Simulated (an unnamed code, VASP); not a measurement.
# SnI2 in two plane-wave programs

One calculation is typed for both programs; each brings its own data sets. How far apart do they land? The cell is taken from a series of runs on this material, whose earlier steps may have relaxed, scaled, displaced or heated it; both programs get it as it stands.

Main program and level: unnamed code; plane waves, with VASP 6.6.1 beside it; HSE06.

## Step 1: The structure

The cell holds 3 atoms: 1 Sn and 2 I. Its edges and angles: a = 4.366 Å, b = 4.366 Å, c = 30.700 Å, α = 90.0°, β = 90.0°, γ = 120.0°. It derives from I2Sn1. Vacuum lies along c.

Structure file:

```xyz
3
Lattice="4.3662 0.0000 0.0000 -2.1831 3.7812 0.0000 0.0000 0.0000 30.7000" Properties=species:S:1:pos:R:3
Sn    0.0000    0.0000   15.3500
I     0.0000    2.5208   17.2271
I     2.1831    1.2604   13.4729
```

## Step 2: VASP: single point, HSE06

With cell and atoms fixed, the geometry can't cause a difference; cores, projectors, grids and the points listed under the comparison can.

Lines of VASP's logs that name or quote its potential files are left out.

The run reads the wave functions of an earlier VASP run, which isn't shown here.

INCAR reads:

```
SYSTEM = SnI2
PREC = Accurate
ENCUT = 400
EDIFF = 1E-06
NELM = 100
ISMEAR = 0
SIGMA = 0.01
LREAL = .FALSE.
ALGO = Normal
LHFCALC = .TRUE.
AEXX = 0.25
GGA = PE
HFSCREEN = 0.208
LASPH = .TRUE.
NBANDS = 20
PRECFOCK = Fast
LORBIT = 11
LWAVE = .FALSE.
LCHARG = .FALSE.
NCORE = 8
ISIF = 2
LDIPOL = .TRUE.
IDIPOL = 3
DIPOL = 0.5 0.5 0.5
LVHAR = .TRUE.
```

POSCAR reads:

```
SnI2
1.0
    4.3661603139      0.0000000000      0.0000000000
   -2.1830801570      3.7812057488      0.0000000000
    0.0000000000      0.0000000000     30.7000000000
Sn I
1 2
Direct
    0.0000000000      0.0000000000      0.5000000000
    0.3333333333      0.6666666667      0.5611421424
    0.6666666667      0.3333333333      0.4388578576
```

KPOINTS reads:

```
Automatic mesh
0
Gamma
3 3 1
0 0 0
```

PAW data sets: Sn_d and I (PBE family, release 64).

Run with:

```console
> mpirun -np 8 vasp_std
```

Numbers of over 12 decimals in the logs are rounded to 6 here.

The program printed:

```text
[banner, memory and clock lines left out]
running    8 mpi-ranks, on    1 nodes
 distrk:  each k-point on    8 cores,    1 groups
 distr:  one band on    8 cores,    1 groups

 POSCAR found type information on POSCAR SnI
 POSCAR found :  2 types and       3 ions
|                                                                             |
|           W    W    AA    RRRRR   N    N  II  N    N   GGGG   !!!           |
|           W    W   A  A   R    R  NN   N  II  NN   N  G    G  !!!           |
|           W    W  A    A  R    R  N N  N  II  N N  N  G       !!!           |
|           W WW W  AAAAAA  RRRRR   N  N N  II  N  N N  G  GGG   !            |
|           WW  WW  A    A  R   R   N   NN  II  N   NN  G    G                |
|           W    W  A    A  R    R  N    N  II  N    N   GGGG   !!!           |
|                                                                             |
|     For optimal performance we recommend to set                             |
|       NCORE = 2 up to number-of-cores-per-socket                            |
|     NCORE specifies how many cores store one orbital (NPAR=cpu/NCORE).      |
|     This setting can greatly improve the performance of VASP for DFT.       |
|     The default, NCORE=1 might be grossly inefficient on modern             |
|     multi-core architectures or massively parallel machines. Do your        |
|     Unfortunately you need to use the default for GW and RPA                |
|     calculations (for HF NCORE is supported but not extensively tested      |
|     yet).                                                                   |
|                                                                             |

 LDA part: xc-table for (Slater+PW92), standard interpolation
 found WAVECAR, reading the header
 POSCAR, INCAR and KPOINTS ok, starting setup
 FFT: planning ... GRIDC
 FFT: planning ... GRID_SOFT
 FFT: planning ... GRID
 reading WAVECAR
 the WAVECAR file was read successfully
 initial charge from wavefunction
 entering main loop
       N       E                     dE             d eps       ncg     rms          rms(c)
DAV:   1    -0.101754291334E+02   -0.10175E+02   -0.86587E-01   124   0.696E+00    0.491E+00
DAV:   2    -0.101805081299E+02   -0.50790E-02   -0.43499E-02   124   0.132E+00    0.299E+00
DAV:   3    -0.101779740389E+02    0.25341E-02   -0.70540E-03   168   0.449E-01    0.178E+00
DAV:   4    -0.101774935415E+02    0.48050E-03   -0.16193E-03   148   0.206E-01    0.107E+00
DAV:   5    -0.101773573950E+02    0.13615E-03   -0.19767E-04   144   0.943E-02    0.633E-01
DAV:   6    -0.101773071266E+02    0.50268E-04   -0.44266E-05   140   0.472E-02    0.366E-01
DAV:   7    -0.101772986909E+02    0.84357E-05   -0.19360E-05   152   0.262E-02    0.207E-01
DAV:   8    -0.101773026506E+02   -0.39596E-05   -0.55766E-06   136   0.135E-02    0.117E-01
DAV:   9    -0.101773089648E+02   -0.63143E-05   -0.18474E-06   116   0.804E-03    0.665E-02
DAV:  10    -0.101773153415E+02   -0.63767E-05   -0.10169E-06   112   0.563E-03    0.381E-02
DAV:  11    -0.101773210014E+02   -0.56599E-05   -0.52620E-07   104   0.411E-03    0.219E-02
DAV:  12    -0.101773258000E+02   -0.47985E-05   -0.34859E-07   108   0.301E-03    0.127E-02
DAV:  13    -0.101773297409E+02   -0.39409E-05   -0.22386E-07   112   0.239E-03    0.741E-03
DAV:  14    -0.101773330566E+02   -0.33157E-05   -0.15558E-07    88   0.185E-03    0.445E-03
DAV:  15    -0.101773358085E+02   -0.27520E-05   -0.12557E-07   108   0.149E-03    0.275E-03
DAV:  16    -0.101773381254E+02   -0.23169E-05   -0.81423E-08    88   0.117E-03    0.184E-03
DAV:  17    -0.101773400729E+02   -0.19475E-05   -0.70464E-08    92   0.956E-04    0.133E-03
DAV:  18    -0.101773416776E+02   -0.16047E-05   -0.48264E-08    80   0.772E-04    0.105E-03
DAV:  19    -0.101773430890E+02   -0.14114E-05   -0.46617E-08    92   0.668E-04    0.903E-04
DAV:  20    -0.101773442352E+02   -0.11463E-05   -0.33778E-08    80   0.561E-04    0.796E-04
DAV:  21    -0.101773452521E+02   -0.10168E-05   -0.33312E-08    84   0.500E-04    0.729E-04
DAV:  22    -0.101773460987E+02   -0.84659E-06   -0.26167E-08    80   0.430E-04
   1 F= -.10177346E+02 E0= -.10177346E+02  d E =-.418451E-89
```

Hardware: 8 MPI ranks of Intel Xeon Platinum 8375C at 2.90GHz (Ice Lake), shared host.

OUTCAR, selected parts (step 2):

```text
ion  position               nearest neighbor table
   1  0.000  0.000  0.500-   2 3.14   3 3.14   2 3.14   3 3.14   3 3.14   2 3.14
   2  0.333  0.667  0.561-   1 3.14   1 3.14   1 3.14
   3  0.667  0.333  0.439-   1 3.14   1 3.14   1 3.14

  LATTYP: Found a hexagonal cell.
 ALAT       =     4.3661603139
 C/A-ratio  =     7.0313496970

 Subroutine GETGRP returns: Found 12 space group operations
 (whereof 12 operations were pure point group operations)

The static configuration has the point symmetry D_3d.

 Found      3 irreducible k-points:

   k-points           NKPTS =      3   k-points in BZ     NKDIM =      9   number of bands    NBANDS=     20

   dimension x,y,z NGX =    28 NGY =   28 NGZ =  200
   dimension x,y,z NGXF=    56 NGYF=   56 NGZF=  400

   ENCUT  =  400.0 eV  29.40 Ry    5.42 a.u.   7.12  7.12 50.06*2*pi/ulx,y,z

   NELECT =      28.0000    total number of electrons

 k-points in reciprocal lattice and weights: Automatic mesh
   0.00000000  0.00000000  0.00000000       0.111
   0.33333333 -0.00000000  0.00000000       0.667
   0.33333333  0.33333333  0.00000000       0.222

  exchange ACFDT corr.  =         0.00000000  see jH, gK, PRB 81, 115126

 dipolmoment           0.000000      0.000000     -0.000000 electrons x Angstroem

 average (electrostatic) potential at core
       1-104.2201       2 -95.3160       3 -95.3160

 E-fermi :  -4.1542

 k-point     1 :       0.0000    0.0000    0.0000
  band No.  band energies     occupation
    ...
     10      -5.5486      2.00000
     11      -5.5486      2.00000
     12      -5.3606      2.00000
     13      -5.3606      2.00000
     14      -4.2951      2.00000
     15      -1.2344      0.00000
     16      -0.3849      0.00000
     17      -0.3849      0.00000
     18       1.7392      0.00000
     19       1.8573      0.00000
    ...

 k-point     2 :       0.3333   -0.0000    0.0000
  band No.  band energies     occupation
    ...
     10      -6.8708      2.00000
     11      -6.4413      2.00000
     12      -5.9200      2.00000
     13      -5.5007      2.00000
     14      -4.4840      2.00000
     15      -0.6057      0.00000
     16       0.1813      0.00000
     17       0.3299      0.00000
     18       1.7664      0.00000
     19       2.7256      0.00000
    ...

 k-point     3 :       0.3333    0.3333    0.0000
  band No.  band energies     occupation
    ...
     10      -7.7061      2.00000
     11      -7.4597      2.00000
     12      -5.9845      2.00000
     13      -5.9845      2.00000
     14      -4.3164      2.00000
     15      -0.0030      0.00000
     16      -0.0030      0.00000
     17       0.8348      0.00000
     18       3.5387      0.00000
     19       3.9427      0.00000
    ...

  Total        1.3799684      1.3799684      0.3558143     -0.0000000      0.0000000      0.0000000
  in kB        4.3622582      4.3622582      1.1247750     -0.0000000      0.0000000      0.0000000
  external PRESSURE =       3.2830971 kB  Pullay stress =       0.0000000 kB

  energy-cutoff  :      400.00
  volume of cell :      506.84
      direct lattice vectors                 reciprocal lattice vectors
     4.366160314  0.000000000  0.000000000     0.229034192  0.132232952  0.000000000
    -2.183080157  3.781205749  0.000000000     0.000000000  0.264465905  0.000000000
     0.000000000  0.000000000 30.700000000     0.000000000  0.000000000  0.032573290

 POSITION                                       TOTAL-FORCE (eV/Angst)
 -----------------------------------------------------------------------------------
      0.00000      0.00000     15.35000         0.000000     -0.000000      0.000000
     -0.00000      2.52080     17.22706        -0.000000      0.000000      0.102228
      2.18308      1.26040     13.47294         0.000000     -0.000000     -0.102228
 -----------------------------------------------------------------------------------
    total drift:                               -0.000000     -0.000000      0.000000

  FREE ENERGIE OF THE ION-ELECTRON SYSTEM (eV)
  ---------------------------------------------------
  free  energy   TOTEN  =       -10.1773460987 eV

  energy  without entropy=      -10.1773460987  energy(sigma->0) =      -10.17734610

 vacuum level on the upper side and lower side of the slab         2.123         2.123

 total charge
# of ion       s       p       d       tot
------------------------------------------
    1        1.493   0.572   9.993  12.058
    2        1.514   2.842   0.015   4.371
    3        1.514   2.842   0.015   4.371
--------------------------------------------------
tot          4.521   6.256  10.023  20.801
```

(Part 1 of 2 ends here.)

[Lines on the potential files, build, host, timing and source positions are cut from VASP's logs without a mark.]

[Logs are printed without paths, hosts, clocks, repeated set-up lines and the standing remarks that a program may print on its own settings, such as how far it seeks lower states.]

[Hosts, paths, dates, database ids (printed as entryN), source tags and the programs' standing remarks are cut or masked in the printed files.]

[VASP runs that did not converge can be left out without a line of their own.]
